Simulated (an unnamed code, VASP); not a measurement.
# BiTeI (1T-BiTeI monolayer) in two plane-wave programs

Aim: how closely do two programs agree when they are given the same cell, functional and k mesh?

Program: the unnamed code. Level of theory: plane waves, with VASP 6.6.1 beside it; band structure at PBE with D3(BJ), band structure at PBE with D3(BJ), spin-orbit coupling and single point at PBE with D3(BJ). Results are calculated unless marked as measured.

### Step 1. The starting structure

The cell holds 3 atoms: 1 Bi, 1 Te and 1 I. Cell: a = 4.337 Å, b = 4.337 Å, c = 22.000 Å, α = 90.0°, β = 90.0°, γ = 120.0°. Vacuum lies along c.

### Step 2. The unnamed code: band structure, PBE with D3(BJ)

The unnamed code runs on its default PAW (the set named soft_2) files.

Levels along a path test the potential and the projectors away from the mesh points.

File input.yaml:

```yaml
crystal:
  lattice:
    - [4.3368914681, 0.0, 0.0]
    - [-2.1684457341, 3.7558581848, 0.0]
    - [0.0, 0.0, 22.0]
  atoms:
    - { symbol: Bi, position: [0.0, 0.0, 0.4947886926] }
    - { symbol: Te, position: [0.3333333333, 0.6666666667, 0.4157840049] }
    - { symbol: I, position: [0.6666666667, 0.3333333333, 0.5894273024] }
hamiltonian:
  xc: pbe
  pseudopotentials: { kind: paw }
  dispersion: d3bj
kpoints:
  mp_grid: { grid: [9, 9, 1] }
  band_path:
    path:
      - [0.0, 0.0, 0.0]
      - [0.03846, 0.0, 0.0]
      - [0.07692, 0.0, 0.0]
      - [0.15385, 0.0, 0.0]
      - [0.19231, 0.0, 0.0]
      - [0.26923, 0.0, 0.0]
      - [0.30769, 0.0, 0.0]
      - [0.34615, 0.0, 0.0]
      - [0.42308, 0.0, 0.0]
      - [0.46154, 0.0, 0.0]
      - [0.5, 0.0, 0.0]
      - [0.48718, 0.02564, 0.0]
      - [0.47436, 0.05128, 0.0]
      - [0.44872, 0.10256, 0.0]
      - [0.4359, 0.12821, 0.0]
      - [0.41026, 0.17949, 0.0]
      - [0.39744, 0.20513, 0.0]
      - [0.37179, 0.25641, 0.0]
      - [0.35897, 0.28205, 0.0]
      - [0.34615, 0.30769, 0.0]
      - [0.33333, 0.33333, 0.0]
      - [0.30769, 0.30769, 0.0]
      - [0.25641, 0.25641, 0.0]
      - [0.23077, 0.23077, 0.0]
      - [0.20513, 0.20513, 0.0]
      - [0.15385, 0.15385, 0.0]
      - [0.12821, 0.12821, 0.0]
      - [0.10256, 0.10256, 0.0]
      - [0.07692, 0.07692, 0.0]
      - [0.05128, 0.05128, 0.0]
      - [0.0, 0.0, 0.0]
    npoints: 1
scf:
  occupations: { method: gaussian, width: 0.03 }
  n_extra_bands: 7
efield:
  axis: 3
  dipole_correction: true
  ramp_width: 0.04
output:
  forces: true
  eigenvalues: true
```

The run is started by

```bash
$ dft run input.yaml --threads 4 --pin off --max-ram 9216MiB --backend cpu --events-out ev --progress --plain --runs-dir out
```

Numbers of over 12 decimals in the logs are rounded to 6 here.

The program printed:

```text
scf.n_extra_bands = 7 over 24 filled bands (N_el = 48.0): the run solves 31 bands
Engine: dft, aarch64-unknown-linux-gnu
Pseudopotentials: kind: paw
Pseudopotential: Bi, paw, valence charge 15, recommended cutoff 420 eV (normal), Bi.paw
Pseudopotential: Te, paw, valence charge 16, recommended cutoff 420 eV (normal), Te.paw
Pseudopotential: I, paw, valence charge 17, recommended cutoff 420 eV (normal), I.paw
Functional definition: PBE
  parameter kappa = 0.804
  parameter beta = 0.066725
  exchange = pbe_x(kappa = kappa, mu = beta*pi^2/3)
  correlation = pbe_c(beta = beta)
Crystal: 3 atoms, lattice volume = 358.352 Å³
Basis set: ecut = 420 eV, 7051 PW (Γ), exchange–correlation on 60×60×300 points (8 copies of the dense FFT grid, shifted against one another)
Bands: 31, of which v1, the nominal top of the filled ones, is band 24 counted from 1 (23 counted from 0)
Symmetry: 6 space group operations
Space group: P3m1 (ITA 156), of the structure as read, at distance tolerance 7.1e-5 Å
k-points: 12 of 81 (time reversal used)
Non-local potential: Bi, projectors of the file, l = 0: 2, l = 1: 2, l = 2: 2, l = 3: 2
Non-local potential: Te, projectors of the file, l = 0: 2, l = 1: 2, l = 2: 2, l = 3: 2
Non-local potential: I, projectors of the file, l = 0: 2, l = 1: 2, l = 2: 2, l = 3: 2
PAW form: soft (Blöchl's): semilocal exchange-correlation on the pseudo side does not see the compensation charge
PAW one-centre angular grid: Bi, 590 points (default); XC on 64 Gauss nodes
PAW one-centre angular grid: Te, 590 points (default); XC on 64 Gauss nodes
PAW one-centre angular grid: I, 590 points (default); XC on 64 Gauss nodes
Initial density: superposition of atomic densities (neutral atoms: chi_scale 0, normalization atom), corrected by the library's trained network
Initial wavefunctions: pseudopotential atomic-orbital guess
Functional: x = pbe(κ = 0.804, μ = 0.219515), c = pbe(β = 0.066725)
SCF iter   1: F=—  HF=-26891.347780 eV  |F-HF|=—  |Δ(HF+E_count)|=         —  Δρ=1.37e-3  dr2=1.05e-1  ethr=1.77e-3  p=-0.075 e·Å  D=-3.78e-2 V/Å  ΔV_dip=0.83 eV  dr2_dipole=3.59e-2  V_vac-E_F(+/−)=5.31/4.48 eV  ⟨swp⟩=11.5  Hψ=2275  notcnv=0
efield: sawtooth ramp at fractional position 0.9826 (placed from the atoms, in the widest stretch of the axis that holds none; the zero of the levels goes with the place), width 0.0400; the density the first Hamiltonian is built on has a dipole p = -0.075 e·Å; the dipole correction subtracts the counter field D = -3.78e-2 V/Å, which shifts the + side's vacuum level by +0.83 eV against the − side's; the planar-averaged density in the ramp window peaks in size at 4.4e-6 e/Å³
preconditioner: auto → Resta (q_TF=auto, 1.952 Å⁻¹)  ε∞=1.8  [insulator: Δε(μ)=1.665 eV  Ē_g=9.536 eV  σ=0.030 eV  W_gap=1.00  n_scr=54 (ndim 8)  ℏωp=8.3 eV  f_vac=0.661  D(μ)=0.00/eV (n_scr^D=0)  ε∞_Penn≈1.8  vacuum switching on, ρ_ref=6.6e-3 e/Å³]
SCF iter   2: F=—  HF=-26891.415105 eV  |F-HF|=—  |Δ(HF+E_count)|=   6.73e-2  Δρ=3.98e-3  dr2=7.39e-1  ethr=2.20e-4  p=0.036 e·Å  D=1.83e-2 V/Å  ΔV_dip=-0.40 eV  dr2_dipole=2.14e-1  V_vac-E_F(+/−)=4.70/5.10 eV  ⟨swp⟩=4.9  Hψ=819  notcnv=0  defer=32  recentre
SCF iter   3: F=—  HF=-26891.338229 eV  |F-HF|=—  |Δ(HF+E_count)|=   7.69e-2  Δρ=5.30e-4  dr2=2.54e-3  ethr=2.20e-4  p=-0.044 e·Å  D=-2.22e-2 V/Å  ΔV_dip=0.49 eV  dr2_dipole=7.57e-4  V_vac-E_F(+/−)=5.15/4.66 eV  ⟨swp⟩=4.2  Hψ=802  notcnv=0  defer=29
SCF iter   4: F=—  HF=-26891.338976 eV  |F-HF|=—  |Δ(HF+E_count)|=   7.46e-4  Δρ=2.86e-4  dr2=1.16e-3  ethr=5.29e-6  p=-0.034 e·Å  D=-1.73e-2 V/Å  ΔV_dip=0.38 eV  dr2_dipole=1.96e-6  V_vac-E_F(+/−)=5.08/4.70 eV  ⟨swp⟩=3.0  Hψ=649  notcnv=0  defer=30
SCF iter   5: F=—  HF=-26891.338830 eV  |F-HF|=—  |Δ(HF+E_count)|=   1.45e-4  Δρ=1.38e-4  dr2=1.13e-4  ethr=2.43e-6  p=-0.034 e·Å  D=-1.72e-2 V/Å  ΔV_dip=0.38 eV  dr2_dipole=3.33e-6  V_vac-E_F(+/−)=5.09/4.72 eV  ⟨swp⟩=2.0  Hψ=413  notcnv=0  defer=30
SCF iter   6: F=—  HF=-26891.338889 eV  |F-HF|=—  |Δ(HF+E_count)|=   5.87e-5  Δρ=3.61e-5  dr2=6.85e-6  ethr=2.35e-7  p=-0.032 e·Å  D=-1.64e-2 V/Å  ΔV_dip=0.36 eV  dr2_dipole=2.02e-7  V_vac-E_F(+/−)=5.09/4.73 eV  ⟨swp⟩=2.7  Hψ=617  notcnv=0  defer=30
SCF iter   7: F=—  HF=-26891.338969 eV  |F-HF|=—  |Δ(HF+E_count)|=   7.95e-5  Δρ=8.34e-6  dr2=2.69e-7  ethr=1.43e-8  p=-0.032 e·Å  D=-1.63e-2 V/Å  ΔV_dip=0.36 eV  dr2_dipole=2.69e-11  V_vac-E_F(+/−)=5.09/4.73 eV  ⟨swp⟩=2.4  Hψ=600  notcnv=0  defer=30
SCF iter   8: F=-26891.338969 eV  HF=-26891.338969 eV  |F-HF|=1.56e-8  |Δ(HF+E_count)|=   3.15e-7  Δρ=1.87e-6  dr2=1.53e-8  ethr=2.08e-10  p=-0.032 e·Å  D=-1.63e-2 V/Å  ΔV_dip=0.36 eV  dr2_dipole=1.99e-10  V_vac-E_F(+/−)=5.09/4.73 eV  ⟨swp⟩=15.5  Hψ=2106  notcnv=0
SCF 1 converged in 8 iterations: F = -26891.338969 eV  dr2 = 1.53e-8
  greatest PAW one-centre occupation: 0.999 electrons in one spin orbital (limit 2), on the I atom at site 2 (counted from 0), in its partial waves of l = 2
NSCF: frozen V_eff on 31 k-points
efield: sawtooth ramp at fractional position 0.9826 (kept from the solve that this one continues, or follows in the run), width 0.0400; the density the first Hamiltonian is built on has a dipole p = -0.032 e·Å; the dipole correction subtracts the counter field D = -1.63e-2 V/Å, which shifts the + side's vacuum level by +0.36 eV against the − side's; the planar-averaged density in the ramp window peaks in size at 4.4e-6 e/Å³
SCF converged after 8 iterations
Free energy (F): -26891.338969 eV
Harris-Foulkes:  -26891.338969 eV  (|F-HF|=1.56e-8)
Internal energy: -26891.338969 eV  (E = F + TS)
E sigma→0 (E₀):  -26891.338969 eV
Fermi energy:    -0.933898 eV
Dipole field:    D = -0.016356 V/Å  (p = -0.032390 e·Å, saw-weighted, corrected)
Work function:   Φ+ = 5.0940 eV   Φ− = 4.7342 eV
Levels:          The Fermi level and band energies are counted from a zero that moves with the ramp; work functions are not
--- Per-component energies (eV) ---
  E_band       = -1191.624546
  E_kinetic    = 669.561931
  E_local      = -30407.161989  (includes V_loc(G=0)·N_el)
  E_nonlocal   = 160.198316
  E_hartree    = 14921.922525
  E_xc         = -403.597586
  E_vxc        = -376.561229  (∫ρ·V_xc dr)
  E_paw        = -20140.780506  (= ΣΔE_a)
  E_vpaw       = -1081.491494  (= ΣTr[D̂ρ^β])
  E_aug_tail   = -0.000626  (compensation charges beyond the density's cutoff)
  E_efield     = 0.000265  (sawtooth field / dipole correction)
  E_vefield    = -0.010421  (∫n·V_field dr)
  E_ewald      = 8309.346333
  E_disp       = -0.827630  (pairwise vdW)
  E_smearing   = -0.000000  (= −TS)
  E_closure    = 0.000000  (closes the sum)
  Σ components = -26891.338969   (vs F -26891.338969, Δ=0.00e0)
--- Forces (eV/Å), atoms counted from 1 ---
  atom   1  Bi     0.00000000     0.00000000    -0.03736028
  atom   2  Te    -0.00000000    -0.00000000     0.02217518
  atom   3  I      0.00000000     0.00000000     0.01519827
  max |Σ_I F_I| component: 1.32e-5 eV/Å
--- Band table (eV; the first three rows and the last of 12) ---
  k-point 0: bands = [... 20 lower, -2.7660, -2.2110, -2.1102, -2.1102, -0.1092, 0.5426, 0.5426, 3.2663, ... 3 higher]
  k-point 1: bands = [... 20 lower, -2.9799, -2.6463, -2.1320, -1.7875, 0.2143, 0.7152, 0.7287, 3.4410, ... 3 higher]
  k-point 2: bands = [... 20 lower, -3.3921, -2.9444, -2.2394, -1.9660, 0.3835, 1.0828, 1.4111, 3.6160, ... 3 higher]
  k-point 11: bands = [... 20 lower, -4.8027, -3.0158, -2.8801, -2.3424, 1.0567, 1.5392, 1.9279, 5.0823, ... 3 higher]
```

It took 14 s on 4 threads of Arm Neoverse N1, shared host; peak memory 0.68 GiB; 53 s of CPU time.

### Step 3. VASP: band structure, PBE with D3(BJ)

The same cell, functional, mesh and smearing now go to VASP, with its own data sets and cutoff.

Lines of VASP's logs that name or quote its potential files are left out.

File INCAR:

```
SYSTEM = BiTeI
PREC = Normal
ENCUT = 350
EDIFF = 1E-06
NELM = 120
ISMEAR = 0
SIGMA = 0.03
LREAL = .FALSE.
ALGO = Fast
GGA = PE
IVDW = 12
NBANDS = 15
LORBIT = 11
LWAVE = .FALSE.
LCHARG = .TRUE.
IDIPOL = 3
LDIPOL = .TRUE.
DIPOL = 0.5 0.5 0.5
LVHAR = .TRUE.
LVACPOTAV = .TRUE.
NEDOS = 1500
LELF = .TRUE.
```

File POSCAR:

```
BiTeI
1.0
    4.3368914681      0.0000000000      0.0000000000
   -2.1684457341      3.7558581848      0.0000000000
    0.0000000000      0.0000000000     22.0000000000
Bi Te I
1 1 1
Direct
    0.0000000000      0.0000000000      0.4947886926
    0.3333333333      0.6666666667      0.4157840049
    0.6666666667      0.3333333333      0.5894273024
```

File KPOINTS:

```
Automatic mesh
0
Gamma
9 9 1
0 0 0
```

File KPOINTS_OPT:

```
Line mode
14
Line-mode
Reciprocal
  0.00000000   0.00000000   0.00000000 GAMMA
  0.50000000   0.00000000   0.00000000 M

  0.50000000   0.00000000   0.00000000 M
  0.33333333   0.33333333   0.00000000 K

  0.33333333   0.33333333   0.00000000 K
  0.00000000   0.00000000   0.00000000 GAMMA
```

PAW data sets: Bi, Te and I (PBE family, release 64).

The run is started by

```bash
$ mpirun -np 4 vasp_std
```

The program printed:

```text
[banner, memory and clock lines left out]
running    4 mpi-ranks, on    1 nodes
 distrk:  each k-point on    4 cores,    1 groups
 distr:  one band on    1 cores,    4 groups

 POSCAR found type information on POSCAR BiTeI
 POSCAR found :  3 types and       3 ions
 LDA part: xc-table for (Slater+PW92), standard interpolation
|                                                                             |
|           W    W    AA    RRRRR   N    N  II  N    N   GGGG   !!!           |
|           W    W   A  A   R    R  NN   N  II  NN   N  G    G  !!!           |
|           W    W  A    A  R    R  N N  N  II  N N  N  G       !!!           |
|           W WW W  AAAAAA  RRRRR   N  N N  II  N  N N  G  GGG   !            |
|           WW  WW  A    A  R   R   N   NN  II  N   NN  G    G                |
|           W    W  A    A  R    R  N    N  II  N    N   GGGG   !!!           |
|                                                                             |
|     The number of bands has been changed from the values supplied in        |
|     The orbitals not found in the WAVECAR file will be initialized with     |
|     random numbers, which is usually adequate. For correlated               |
|     calculations, however, you should redo the groundstate calculation.     |
|     I found NBANDS = 15. Now, NBANDS = 16.                                  |
|                                                                             |

 POSCAR, INCAR and KPOINTS ok, starting setup
 FFT: planning ... GRIDC
 FFT: planning ... GRID_SOFT
 FFT: planning ... GRID
 WAVECAR not read
 entering main loop
       N       E                     dE             d eps       ncg     rms          rms(c)
DAV:   1     0.102698576801E+03    0.10270E+03   -0.42156E+03   384   0.556E+02
DAV:   2     0.243281444438E+01   -0.10027E+03   -0.94444E+02   592   0.112E+02
DAV:   3    -0.944216549711E+01   -0.11875E+02   -0.11809E+02   448   0.477E+01
DAV:   4    -0.984821721129E+01   -0.40605E+00   -0.40590E+00   568   0.106E+01
DAV:   5    -0.985287524328E+01   -0.46580E-02   -0.46580E-02   568   0.131E+00    0.535E+00
RMM:   6    -0.963596763831E+01    0.21691E+00   -0.30231E-01   435   0.194E+00    0.347E+00
RMM:   7    -0.964484195314E+01   -0.88743E-02   -0.12621E-01   471   0.143E+00    0.932E-01
RMM:   8    -0.963582411833E+01    0.90178E-02   -0.21560E-02   456   0.675E-01    0.342E-01
RMM:   9    -0.963207251195E+01    0.37516E-02   -0.44403E-03   466   0.342E-01    0.163E-01
RMM:  10    -0.963211499406E+01   -0.42482E-04   -0.69250E-04   515   0.148E-01    0.530E-02
RMM:  11    -0.963211210775E+01    0.28863E-05   -0.13275E-04   495   0.685E-02    0.212E-02
RMM:  12    -0.963212531445E+01   -0.13207E-04   -0.26995E-05   524   0.323E-02    0.129E-02
RMM:  13    -0.963214066725E+01   -0.15353E-04   -0.83381E-06   482   0.172E-02    0.515E-03
RMM:  14    -0.963214297032E+01   -0.23031E-05   -0.20850E-06   384   0.899E-03    0.364E-03
RMM:  15    -0.963215945797E+01   -0.16488E-04   -0.11391E-06   370   0.553E-03    0.222E-03
RMM:  16    -0.963217164636E+01   -0.12188E-04   -0.13099E-06   384   0.439E-03    0.353E-03
RMM:  17    -0.963217793179E+01   -0.62854E-05   -0.38633E-07   383   0.268E-03    0.928E-04
RMM:  18    -0.963218025213E+01   -0.23203E-05   -0.13771E-07   326   0.175E-03    0.105E-03
RMM:  19    -0.963218203562E+01   -0.17835E-05   -0.91018E-08   289   0.141E-03    0.796E-04
RMM:  20    -0.963218240438E+01   -0.36875E-06   -0.39358E-09   222   0.104E-03
|                                                                             |
|           W    W    AA    RRRRR   N    N  II  N    N   GGGG   !!!           |
|           W    W   A  A   R    R  NN   N  II  NN   N  G    G  !!!           |
|           W    W  A    A  R    R  N N  N  II  N N  N  G       !!!           |
|           W WW W  AAAAAA  RRRRR   N  N N  II  N  N N  G  GGG   !            |
|           WW  WW  A    A  R   R   N   NN  II  N   NN  G    G                |
|           W    W  A    A  R    R  N    N  II  N    N   GGGG   !!!           |
|                                                                             |
|     Did not find any points to average over, which means that no vacuum     |
|     field-free region was found. Please increase the size of  your cell     |
|     in the dimension of the dipole correction to obtain accurate            |
|     workfunction values.                                                    |
|                                                                             |

   1 F= -.10459713E+02 E0= -.10459713E+02  d E =-.291547E-11
 Start KPOINTS_OPT (optional k-point list driver)
k-point batch [1-12\42]
       N       E                     dE             ncg
DAV:   1    -0.210600618116E+03   -0.19281E+04      384
DAV:   2    -0.139761811359E+04   -0.11870E+04      632
DAV:   3    -0.154520171589E+04   -0.14758E+03      432
DAV:   4    -0.155009591550E+04   -0.48942E+01      576
DAV:   5    -0.155016462676E+04   -0.68711E-01      592
DAV:   6    -0.155016581122E+04   -0.11845E-02      608
DAV:   7    -0.155016583923E+04   -0.28012E-04      616
DAV:   8    -0.155016583967E+04   -0.43979E-06      440
[...]
k-point batch [37-42\42]
       N       E                     dE             ncg
DAV:   1     0.180800841357E+04   -0.41061E+03      192
DAV:   2     0.123179278961E+04   -0.57622E+03      336
DAV:   3     0.116798764950E+04   -0.63805E+02      256
DAV:   4     0.116635875394E+04   -0.16289E+01      288
DAV:   5     0.116632901690E+04   -0.29737E-01      288
DAV:   6     0.116632852496E+04   -0.49194E-03      288
DAV:   7     0.116632851295E+04   -0.12019E-04      312
DAV:   8     0.116632851272E+04   -0.22782E-06      232
```

Parts of OUTCAR (step 3):

```text
ion  position               nearest neighbor table
   1  0.000  0.000  0.495-   2 3.05   2 3.05   2 3.05   3 3.26   3 3.26   3 3.26
   2  0.333  0.667  0.416-   1 3.05   1 3.05   1 3.05
   3  0.667  0.333  0.589-   1 3.26   1 3.26   1 3.26

  LATTYP: Found a hexagonal cell.
 ALAT       =     4.3368914681
 C/A-ratio  =     5.0727577948

 Subroutine GETGRP returns: Found  6 space group operations
 (whereof  6 operations were pure point group operations)

The static configuration has the point symmetry C_3v.

 Found     12 irreducible k-points:

   k-points           NKPTS =     12   k-points in BZ     NKDIM =     12   number of bands    NBANDS=     16

   dimension x,y,z NGX =    20 NGY =   20 NGZ =  108
   dimension x,y,z NGXF=    40 NGYF=   40 NGZF=  216

   ENCUT  =  350.0 eV  25.72 Ry    5.07 a.u.   6.62  6.62 33.56*2*pi/ulx,y,z

   NELECT =      18.0000    total number of electrons

 k-points in reciprocal lattice and weights: Automatic mesh
   0.00000000  0.00000000  0.00000000       0.012
   0.11111111  0.00000000  0.00000000       0.074
   0.22222222  0.00000000  0.00000000       0.074
   0.33333333  0.00000000  0.00000000       0.074
   0.44444444  0.00000000  0.00000000       0.074
   0.11111111  0.11111111  0.00000000       0.074
   0.22222222  0.11111111  0.00000000       0.148
   0.33333333  0.11111111  0.00000000       0.148
   0.44444444  0.11111111  0.00000000       0.074
   0.22222222  0.22222222  0.00000000       0.074
   0.33333333  0.22222222  0.00000000       0.148
   0.33333333  0.33333333  0.00000000       0.025

 dipolmoment           0.000000      0.000000      0.032066 electrons x Angstroem

 average (electrostatic) potential at core
       1 -69.6692       2 -96.2198       3 -97.8272

 E-fermi :  -2.6113

 k-point     1 :       0.0000    0.0000    0.0000
  band No.  band energies     occupation
    ...
      5      -3.7532      2.00000
      6      -3.7532      2.00000
      7      -3.2016      2.00000
      8      -3.1029      2.00000
      9      -3.1029      2.00000
     10      -1.1104      0.00000
     11      -0.4495      0.00000
     12      -0.4495      0.00000
     13       2.2854      0.00000
     14       2.6767      0.00000
    ...

 k-point     2 :       0.1111    0.0000    0.0000
  band No.  band energies     occupation
    ...
      5      -4.2612      2.00000
      6      -3.9690      2.00000
      7      -3.6382      2.00000
      8      -3.1230      2.00000
      9      -2.7748      2.00000
     10      -0.7851      0.00000
     11      -0.2799      0.00000
     12      -0.2625      0.00000
     13       2.4599      0.00000
     14       2.7871      0.00000
    ...

 k-point     3 :       0.2222    0.0000    0.0000
  band No.  band energies     occupation
    ...
      5      -4.7392      2.00000
      6      -4.3832      2.00000
      7      -3.9317      2.00000
      8      -3.2290      2.00000
      9      -2.9513      2.00000
     10      -0.6146      0.00000
     11       0.0935      0.00000
     12       0.4161      0.00000
     13       2.6194      0.00000
     14       3.0571      0.00000
    ...

 Edisp (eV)   -0.82753

  Total      -0.00903    -0.00903    -0.02072     0.00000     0.00000     0.00000
  in kB      -0.04037    -0.04037    -0.09264     0.00000     0.00000     0.00000
  external pressure =       -0.06 kB  Pullay stress =        0.00 kB

  energy-cutoff  :      350.00
  volume of cell :      358.35
      direct lattice vectors                 reciprocal lattice vectors
     4.336891468  0.000000000  0.000000000     0.230579900  0.133125367  0.000000000
    -2.168445734  3.755858185  0.000000000     0.000000000  0.266250734  0.000000000
     0.000000000  0.000000000 22.000000000     0.000000000  0.000000000  0.045454545

 POSITION                                       TOTAL-FORCE (eV/Angst)
 -----------------------------------------------------------------------------------
      0.00000      0.00000     10.88535        -0.000000      0.000000     -0.000190
     -0.00000      2.50391      9.14725         0.000000     -0.000000      0.002261
      2.16845      1.25195     12.96740        -0.000000      0.000000     -0.002071
 -----------------------------------------------------------------------------------
    total drift:                               -0.000000      0.000000     -0.000274

  FREE ENERGIE OF THE ION-ELECTRON SYSTEM (eV)
  ---------------------------------------------------
  free  energy   TOTEN  =       -10.4597125471 eV

  energy  without entropy=      -10.4597125471  energy(sigma->0) =      -10.45971255

 vacuum level on the upper side and lower side of the slab         3.177         2.821

 total charge
# of ion       s       p       d       tot
------------------------------------------
    1        1.823   1.540   0.134   3.497
    2        1.393   1.950   0.018   3.361
    3        1.518   2.753   0.012   4.283
--------------------------------------------------
tot          4.734   6.242   0.164  11.140

[... 3 further parts left out ...]
```

The data set Bi keeps the semicore shell frozen, which is cheaper and a little less accurate.

(Part 1 of 2 ends here.)

[Lines on the potential files, build, host, timing and source positions are cut from VASP's logs without a mark.]

[Logs are printed without paths, hosts, clocks, repeated set-up lines and the standing remarks that a program may print on its own settings, such as how far it seeks lower states.]

[Hosts, paths, dates, database ids (printed as entryN), source tags and the programs' standing remarks are cut or masked in the printed files.]
